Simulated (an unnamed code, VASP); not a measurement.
# Cross-check of Sn3H4 (Sn wire along [110], 6 atoms a period, H-terminated) between VASP and the unnamed code

Wanted: the spread between two codes on one cell, functional and k mesh. The cell is taken from a series of runs on this material, whose earlier steps may have relaxed, scaled, displaced or heated it; both programs get it as it stands.

Method: plane waves, with VASP 6.6.1 beside it; PBE, in the unnamed code.

### Step 1. The structure

The cell holds 14 atoms: 6 Sn and 8 H. Cell: a = 13.808 Å, b = 14.360 Å, c = 4.705 Å, α = 90.0°, β = 90.0°, γ = 90.0°. Vacuum lies along a and b. The structure's axis is c.

### Step 2. The unnamed code: single point, PBE

The unnamed code runs on its default PAW (the set named soft_2) files.

With cell and atoms fixed, the geometry can't cause a difference; cores, projectors, grids and the points listed under the comparison can.

Input file input.yaml:

```yaml
crystal:
  lattice:
    - [13.808, 0.0, 0.0]
    - [0.0, 14.36, 0.0]
    - [0.0, 0.0, 4.7051096473]
  atoms:
    - { symbol: Sn, position: [0.437695795, 0.663980818, 0.0] }
    - { symbol: H, position: [0.519362705, 0.756061821, 0.0] }
    - { symbol: Sn, position: [0.552327807, 0.5, 0.0] }
    - { symbol: H, position: [0.265711143, 0.212079514, 0.5] }
    - { symbol: H, position: [0.237401863, 0.404286941, 0.5] }
    - { symbol: H, position: [0.265711143, 0.787920486, 0.5] }
    - { symbol: H, position: [0.237401863, 0.595713059, 0.5] }
    - { symbol: Sn, position: [0.325307912, 0.31835487, 0.5] }
    - { symbol: Sn, position: [0.325307912, 0.68164513, 0.5] }
    - { symbol: Sn, position: [0.668187575, 0.5, 0.5] }
    - { symbol: H, position: [0.743116512, 0.403119812, 0.5] }
    - { symbol: H, position: [0.743116512, 0.596880188, 0.5] }
    - { symbol: Sn, position: [0.437695795, 0.336019182, 0.0] }
    - { symbol: H, position: [0.519362705, 0.243938179, 0.0] }
kpoints:
  mp_grid: { grid: [1, 1, 18] }
  band_path: { path: ["Γ", Z], npoints: 90 }
scf:
  occupations: { method: fermi_dirac, width: 0.05 }
hamiltonian:
  xc: pbe
output:
  dos: { e_range: [-5, 4] }
  write_potential: true
  write_density: true
  volumetric_format: npy
```

Command:

```sh
> dft run input.yaml --threads 4 --pin off --max-ram 16384MiB --backend cpu --events-out ev --progress --plain --runs-dir out
```

Numbers of over 12 decimals in the logs are rounded to 6 here.

Log:

```text
Engine: dft, x86_64-unknown-linux-gnu
Pseudopotentials: kind: paw
Pseudopotential: Sn, paw, valence charge 14, recommended cutoff 420 eV (normal), Sn.paw
Pseudopotential: H, paw, valence charge 1, recommended cutoff 420 eV (normal), H.paw
Functional definition: PBE
  parameter kappa = 0.804
  parameter beta = 0.066725
  exchange = pbe_x(kappa = kappa, mu = beta*pi^2/3)
  correlation = pbe_c(beta = beta)
Crystal: 14 atoms, lattice volume = 932.943 Å³
Basis set: ecut = 420 eV, 18191 PW (Γ)
Bands: 60, of which v1, the nominal top of the filled ones, is band 46 counted from 1 (45 counted from 0)
Symmetry: 4 space group operations
Space group: Pmm2 (ITA 25), of the structure as read, at distance tolerance 9.8e-5 Å
k-points: 10 of 18
Non-local potential: Sn, projectors of the file, l = 0: 2, l = 1: 2, l = 2: 2, l = 3: 2
Non-local potential: H, projectors of the file, l = 0: 2, l = 1: 1
PAW form: soft (Blöchl's): semilocal exchange-correlation on the pseudo side does not see the compensation charge
PAW one-centre angular grid: Sn, 590 points (default); XC on 64 Gauss nodes
PAW one-centre angular grid: H, 110 points (default); XC on 64 Gauss nodes
Initial density: superposition of atomic densities (neutral atoms: chi_scale 0, normalization atom), corrected by the library's trained network
Initial wavefunctions: pseudopotential atomic-orbital guess
Functional: x = pbe(κ = 0.804, μ = 0.219515), c = pbe(β = 0.066725)
SCF iter   1: F=—  HF=-36268.993129 eV  |F-HF|=—  |Δ(HF+E_count)|=         —  Δρ=1.06e-3  dr2=1.81e-2  ethr=1.77e-3  ⟨swp⟩=9.9  Hψ=2981  notcnv=0  defer=13
preconditioner: auto → Resta (q_TF=auto, 1.854 Å⁻¹)  ε∞=1.7  [insulator: Δε(μ)=1.565 eV  Ē_g=8.014 eV  σ=0.050 eV  W_gap=1.00  n_scr=102 (ndim 8)  ℏωp=6.9 eV  f_vac=0.651  D(μ)=0.00/eV (n_scr^D=0)  ε∞_Penn≈1.7  vacuum switching on, ρ_ref=4.7e-3 e/Å³]
SCF iter   2: F=—  HF=-36268.996198 eV  |F-HF|=—  |Δ(HF+E_count)|=   3.07e-3  Δρ=4.50e-4  dr2=2.63e-3  ethr=1.97e-5  ⟨swp⟩=2.8  Hψ=1259  notcnv=0  defer=69
SCF iter   3: F=—  HF=-36268.997878 eV  |F-HF|=—  |Δ(HF+E_count)|=   1.68e-3  Δρ=1.29e-4  dr2=3.31e-4  ethr=2.85e-6  ⟨swp⟩=2.0  Hψ=704  notcnv=0  defer=69
SCF iter   4: F=—  HF=-36268.998156 eV  |F-HF|=—  |Δ(HF+E_count)|=   2.78e-4  Δρ=4.88e-5  dr2=5.21e-5  ethr=3.60e-7  ⟨swp⟩=3.0  Hψ=1005  notcnv=0  defer=69
SCF iter   5: F=—  HF=-36268.998275 eV  |F-HF|=—  |Δ(HF+E_count)|=   1.19e-4  Δρ=1.81e-5  dr2=6.46e-6  ethr=5.66e-8  ⟨swp⟩=2.6  Hψ=850  notcnv=0  defer=69
SCF iter   6: F=—  HF=-36268.998276 eV  |F-HF|=—  |Δ(HF+E_count)|=   1.80e-6  Δρ=6.23e-6  dr2=9.01e-7  ethr=7.02e-9  ⟨swp⟩=3.0  Hψ=1020  notcnv=0  defer=69
SCF iter   7: F=-36268.998277 eV  HF=-36268.998277 eV  |F-HF|=3.67e-8  |Δ(HF+E_count)|=   4.01e-7  Δρ=1.89e-6  dr2=7.21e-8  ethr=1.09e-10  ⟨swp⟩=13.4  Hψ=2698  notcnv=0
SCF 1 converged in 7 iterations: F = -36268.998277 eV  dr2 = 7.21e-8
  greatest PAW one-centre occupation: 0.990 electrons in one spin orbital (limit 2), on the Sn atom at site 9 (counted from 0), in its partial waves of l = 2
NSCF: frozen V_eff on 91 k-points
WARN: The output density's exchange-correlation potential varies sharply where the density is thin. Do not read a vacuum level from v_tot or v_xc, or from such a field of the output density. On a cell that repeats whose density bears no net charge and no dipole along the vacuum's axis use v_es (v_loc + v_h of the components); under efield.dipole_correction with no amplitude use v_es + v_field, which holds any externa [...]
SCF converged after 7 iterations
Free energy (F): -36268.998277 eV
Harris-Foulkes:  -36268.998277 eV  (|F-HF|=3.67e-8)
Internal energy: -36268.998277 eV  (E = F + TS)
E sigma→0 (E₀):  -36268.998277 eV
Entropy (-TS):   -0.000000 eV (-0.000 meV/atom)
Fermi energy:    -1.534727 eV
--- Per-component energies (eV) ---
  E_band       = -1575.721537
  E_kinetic    = 1223.554718
  E_local      = -25357.580239  (includes V_loc(G=0)·N_el)
  E_nonlocal   = -178.270320
  E_hartree    = 12778.959297
  E_xc         = -2355.592763
  E_vxc        = -655.122232  (∫ρ·V_xc dr)
  E_paw        = -24840.080149  (= ΣΔE_a)
  E_vpaw       = -2166.215543  (= ΣTr[D̂ρ^β])
  E_aug_tail   = -0.009070  (compensation charges beyond the density's cutoff)
  E_ewald      = 2460.020249
  E_smearing   = -0.000000  (= −TS)
  E_closure    = 0.000000  (closes the sum)
  Σ components = -36268.998277   (vs F -36268.998277, Δ=0.00e0)
--- Band table (eV; the first three rows and the last of 10) ---
  k-point 0: bands = [... 42 lower, -3.2799, -3.2034, -2.7011, -2.3187, -0.7500, -0.5693, -0.4249, 0.8850, ... 10 higher]
  k-point 1: bands = [... 42 lower, -3.3741, -3.1320, -2.8509, -2.5106, -0.5407, -0.3792, -0.2588, 0.9070, ... 10 higher]
  k-point 2: bands = [... 42 lower, -3.4076, -3.1694, -3.1168, -2.8969, -0.1318, 0.0527, 0.1640, 0.9873, ... 10 higher]
  k-point 9: bands = [... 42 lower, -4.4693, -4.1838, -3.6012, -3.5848, 0.1734, 0.4729, 0.8293, 0.9553, ... 10 higher]
```

Run time: 64 s. Hardware: 4 threads of Intel Xeon Platinum 8259CL at 2.50GHz (Skylake/Cascade Lake), shared host; peak memory 3.1 GiB.

The column dr2 measures how far the density is from self-consistency, as an energy; F and HF (Harris–Foulkes) agree once it is small.

### Step 3. VASP: single point, PBE

The same cell, functional, mesh and smearing now go to VASP, with its own data sets.

Lines of VASP's logs that name or quote its potential files are left out.

Input file INCAR:

```
SYSTEM = Sn3H4
PREC = Accurate
ENCUT = 400
EDIFF = 1E-06
NELM = 120
ISMEAR = -1
SIGMA = 0.05
LREAL = .FALSE.
ALGO = Normal
GGA = PE
NBANDS = 60
LORBIT = 11
LWAVE = .FALSE.
LCHARG = .FALSE.
ISIF = 2
LASPH = .TRUE.
GGA_COMPAT = .FALSE.
EFERMI = MIDGAP
KPAR = 4
```

Input file POSCAR:

```
Sn3H4
1.0
   13.8080000000      0.0000000000      0.0000000000
    0.0000000000     14.3600000000      0.0000000000
    0.0000000000      0.0000000000      4.7051096473
Sn H
6 8
Direct
    0.4376957950      0.6639808180      0.0000000000
    0.5523278070      0.5000000000      0.0000000000
    0.3253079120      0.3183548700      0.5000000000
    0.3253079120      0.6816451300      0.5000000000
    0.6681875750      0.5000000000      0.5000000000
    0.4376957950      0.3360191820      0.0000000000
    0.5193627050      0.7560618210      0.0000000000
    0.2657111430      0.2120795140      0.5000000000
    0.2374018630      0.4042869410      0.5000000000
    0.2657111430      0.7879204860      0.5000000000
    0.2374018630      0.5957130590      0.5000000000
    0.7431165120      0.4031198120      0.5000000000
    0.7431165120      0.5968801880      0.5000000000
    0.5193627050      0.2439381790      0.0000000000
```

Input file KPOINTS:

```
Automatic mesh
0
Gamma
1 1 18
0 0 0
```

PAW data sets: Sn_d and H (PBE family, release 64).

Command:

```sh
> mpirun -np 4 vasp_std
```

Log:

```text
[banner, memory and clock lines left out]
running    4 mpi-ranks, on    1 nodes
 distrk:  each k-point on    1 cores,    4 groups
 distr:  one band on    1 cores,    1 groups

 POSCAR found type information on POSCAR SnH
 POSCAR found :  2 types and      14 ions
 LDA part: xc-table for (Slater+PW92), standard interpolation
 POSCAR, INCAR and KPOINTS ok, starting setup
 FFT: planning ... GRIDC
 FFT: planning ... GRID_SOFT
 FFT: planning ... GRID
 WAVECAR not read
 entering main loop
       N       E                     dE             d eps       ncg     rms          rms(c)
DAV:   1     0.623397346097E+03    0.62340E+03   -0.37796E+04  1544   0.110E+03
DAV:   2     0.116479827001E+02   -0.61175E+03   -0.60009E+03  1364   0.294E+02
DAV:   3    -0.469668880292E+02   -0.58615E+02   -0.58395E+02  1420   0.123E+02
DAV:   4    -0.491839556016E+02   -0.22171E+01   -0.22142E+01  1456   0.273E+01
DAV:   5    -0.492675696832E+02   -0.83614E-01   -0.83611E-01  1760   0.466E+00    0.102E+01
DAV:   6    -0.474228832285E+02    0.18447E+01   -0.11446E+00  1664   0.626E+00    0.563E+00
DAV:   7    -0.469055172331E+02    0.51737E+00   -0.27755E+00  1472   0.635E+00    0.123E+00
DAV:   8    -0.468942308952E+02    0.11286E-01   -0.42970E-01  1476   0.468E+00    0.563E-01
DAV:   9    -0.468878379253E+02    0.63930E-02   -0.51512E-02  1504   0.179E+00    0.265E-01
DAV:  10    -0.468862290349E+02    0.16089E-02   -0.15164E-02  1640   0.588E-01    0.200E-01
DAV:  11    -0.468863177691E+02   -0.88734E-04   -0.84318E-03  1416   0.520E-01    0.930E-02
DAV:  12    -0.468869145046E+02   -0.59674E-03   -0.13706E-03  1360   0.197E-01    0.613E-02
DAV:  13    -0.468876494022E+02   -0.73490E-03   -0.67801E-04  1332   0.143E-01    0.244E-02
DAV:  14    -0.468878834509E+02   -0.23405E-03   -0.18042E-04  1408   0.887E-02    0.154E-02
DAV:  15    -0.468882034543E+02   -0.32000E-03   -0.77006E-05  1388   0.584E-02    0.606E-03
DAV:  16    -0.468883186187E+02   -0.11516E-03   -0.19408E-05  1264   0.235E-02    0.700E-03
DAV:  17    -0.468885525915E+02   -0.23397E-03   -0.13728E-05  1056   0.265E-02    0.350E-03
DAV:  18    -0.468886501929E+02   -0.97601E-04   -0.77827E-06  1200   0.931E-03    0.460E-03
DAV:  19    -0.468887295000E+02   -0.79307E-04   -0.67984E-06  1040   0.157E-02    0.138E-03
DAV:  20    -0.468887410160E+02   -0.11516E-04   -0.21331E-06  1048   0.103E-02    0.176E-03
DAV:  21    -0.468887425084E+02   -0.14924E-05   -0.25893E-07   964   0.397E-03    0.978E-04
DAV:  22    -0.468887437817E+02   -0.12733E-05   -0.27766E-07   936   0.304E-03    0.301E-04
DAV:  23    -0.468887441285E+02   -0.34686E-06   -0.11889E-07   920   0.315E-03
   1 F= -.46888744E+02 E0= -.46888744E+02  d E =-.308201E-07
```

OUTCAR, selected parts (step 3):

```text
ion  position               nearest neighbor table
   1  0.438  0.664  0.000-   7 1.74   4 2.83   4 2.83   2 2.84
   2  0.552  0.500  0.000-   1 2.84   6 2.84   5 2.84   5 2.84
   3  0.325  0.318  0.500-   9 1.73   8 1.73   6 2.83   6 2.83
   4  0.325  0.682  0.500-  11 1.73  10 1.73   1 2.83   1 2.83
   5  0.668  0.500  0.500-  12 1.73  13 1.73   2 2.84   2 2.84
   6  0.438  0.336  0.000-  14 1.74   3 2.83   3 2.83   2 2.84
   7  0.519  0.756  0.000-   1 1.74
   8  0.266  0.212  0.500-   3 1.73
   9  0.237  0.404  0.500-   3 1.73
  10  0.266  0.788  0.500-   4 1.73
  11  0.237  0.596  0.500-   4 1.73
  12  0.743  0.403  0.500-   5 1.73
  13  0.743  0.597  0.500-   5 1.73
  14  0.519  0.244  0.000-   6 1.74

  LATTYP: Found a simple orthorhombic cell.
 ALAT       =     4.7051096473
 B/A-ratio  =     2.9346818746
 C/A-ratio  =     3.0520011384

 Subroutine GETGRP returns: Found  4 space group operations
 (whereof  4 operations were pure point group operations)

The static configuration has the point symmetry C_2v.

 Found     10 irreducible k-points:

   k-points           NKPTS =     10   k-points in BZ     NKDIM =     10   number of bands    NBANDS=     60

   dimension x,y,z NGX =    90 NGY =   96 NGZ =   32
   dimension x,y,z NGXF=   180 NGYF=  192 NGZF=   64

   ENCUT  =  400.0 eV  29.40 Ry    5.42 a.u.  22.52 23.42  7.67*2*pi/ulx,y,z

   NELECT =      92.0000    total number of electrons

 k-points in reciprocal lattice and weights: Automatic mesh
   0.00000000  0.00000000  0.00000000       0.056
   0.00000000  0.00000000  0.05555556       0.111
   0.00000000  0.00000000  0.11111111       0.111
   0.00000000  0.00000000  0.16666667       0.111
   0.00000000  0.00000000  0.22222222       0.111
   0.00000000  0.00000000  0.27777778       0.111
   0.00000000  0.00000000  0.33333333       0.111
   0.00000000  0.00000000  0.38888889       0.111
   0.00000000  0.00000000  0.44444444       0.111
   0.00000000  0.00000000  0.50000000       0.056

 average (electrostatic) potential at core
       1-109.0513       2-109.1021       3-109.0214       4-109.0214       5-109.0263
       6-109.0513       7 -38.7301       8 -38.7727       9 -38.7499      10 -38.7727
      11 -38.7499      12 -38.7507      13 -38.7507      14 -38.7301

 E-fermi :  -2.0373

 k-point     1 :       0.0000    0.0000    0.0000
  band No.  band energies     occupation
    ...
     42      -3.8664      2.00000
     43      -3.7797      2.00000
     44      -3.7050      2.00000
     45      -3.2031      2.00000
     46      -2.8205      2.00000
     47      -1.2534      0.00000
     48      -1.0729      0.00000
     49      -0.9276      0.00000
     50       0.3841      0.00000
     51       0.8373      0.00000
    ...

 k-point     2 :       0.0000    0.0000    0.0556
  band No.  band energies     occupation
    ...
     42      -3.9712      2.00000
     43      -3.8739      2.00000
     44      -3.6326      2.00000
     45      -3.3529      2.00000
     46      -3.0124      2.00000
     47      -1.0440      0.00000
     48      -0.8826      0.00000
     49      -0.7616      0.00000
     50       0.4061      0.00000
     51       0.8501      0.00000
    ...

 k-point     3 :       0.0000    0.0000    0.1111
  band No.  band energies     occupation
    ...
     42      -4.2817      2.00000
     43      -3.9076      2.00000
     44      -3.6712      2.00000
     45      -3.6171      2.00000
     46      -3.3987      2.00000
     47      -0.6348      0.00000
     48      -0.4505      0.00000
     49      -0.3388      0.00000
     50       0.4865      0.00000
     51       0.7245      0.00000
    ...

  Total       -0.5676618     -0.6839323     -0.5140783      0.0000000      0.0000000      0.0000000
  in kB       -0.9748668     -1.1745425     -0.8828459      0.0000000      0.0000000      0.0000000
  external PRESSURE =      -1.0107517 kB  Pullay stress =       0.0000000 kB

  energy-cutoff  :      400.00
  volume of cell :      932.94
      direct lattice vectors                 reciprocal lattice vectors
    13.808000000  0.000000000  0.000000000     0.072421784  0.000000000  0.000000000
     0.000000000 14.360000000  0.000000000     0.000000000  0.069637883  0.000000000
     0.000000000  0.000000000  4.705109647     0.000000000  0.000000000  0.212534898

 POSITION                                       TOTAL-FORCE (eV/Angst)
 -----------------------------------------------------------------------------------
      6.04370      9.53476      0.00000         0.008481      0.017240      0.000000
      7.62654      7.18000      0.00000         0.000884     -0.000000      0.000000
      4.49185      4.57158      2.35255        -0.014614     -0.001032      0.000000
      4.49185      9.78842      2.35255        -0.014614      0.001032      0.000000
      9.22633      7.18000      2.35255         0.004361     -0.000000      0.000000
      6.04370      4.82524      0.00000         0.008481     -0.017240      0.000000
      7.17136     10.85705      0.00000        -0.007188     -0.009264      0.000000
      3.66894      3.04546      2.35255         0.005233      0.031363      0.000000
      3.27804      5.80556      2.35255         0.010435     -0.026648      0.000000
      3.66894     11.31454      2.35255         0.005233     -0.031363      0.000000
      3.27804      8.55444      2.35255         0.010435      0.026648      0.000000
     10.26095      5.78880      2.35255        -0.004970      0.013488      0.000000
     10.26095      8.57120      2.35255        -0.004970     -0.013488      0.000000
      7.17136      3.50295      0.00000        -0.007188      0.009264      0.000000
 -----------------------------------------------------------------------------------
    total drift:                               -0.001333      0.000000     -0.000002

  FREE ENERGIE OF THE ION-ELECTRON SYSTEM (eV)
  ---------------------------------------------------
  free  energy   TOTEN  =       -46.8887441285 eV

  energy  without entropy=      -46.8887440977  energy(sigma->0) =      -46.88874411

 total charge
# of ion       s       p       d       tot
------------------------------------------
    1        1.118   1.285   9.978  12.381
    2        1.139   1.221   9.960  12.320
    3        1.102   1.339   9.997  12.438
    4        1.102   1.339   9.997  12.438
    5        1.106   1.323   9.998  12.426
    6        1.118   1.285   9.978  12.381
    7        0.515   0.008   0.000   0.523
    8        0.515   0.008   0.000   0.524
    9        0.517   0.009   0.000   0.526
   10        0.515   0.008   0.000   0.524
   11        0.517   0.009   0.000   0.526
   12        0.516   0.008   0.000   0.524
   13        0.516   0.008   0.000   0.524
   14        0.515   0.008   0.000   0.523
--------------------------------------------------
tot         10.810   7.859  59.908  78.578

[... 3 further parts left out ...]
```

### Step 4. Side by side

Known differences besides the potentials themselves: the cutoff is 420 eV in the unnamed code and 400 eV in VASP. Total energies have different zeros and are not compared.

Compared:

```
              quantity  unnamed  VASP  difference
gap on the k mesh (eV)   1.569  1.567      +0.002
```

A gap on the mesh is an upper bound, since the band edges may lie between its points.

### Step 5. Summary of results

| Item | Value |
| --- | --- |
| difference in gap on the k mesh (single point, PBE) | 0.0016 eV |

In words: The difference in gap on the k mesh is 0.0016 eV (single point, PBE), within the 0.08 eV picked in this series as the mark of a large difference. 5 further pairs of this series are not shown here. Such differences can come from data sets, numerical settings and the points named under the comparisons, not from the functional's error against experiment.

[Lines on the potential files, build, host, timing and source positions are cut from VASP's logs without a mark.]

[Logs are printed without paths, hosts, clocks, repeated set-up lines and the standing remarks that a program may print on its own settings, such as how far it seeks lower states.]

[Hosts, paths, dates, database ids (printed as entryN), source tags and the programs' standing remarks are cut or masked in the printed files.]

[VASP runs that did not converge can be left out without a line of their own.]
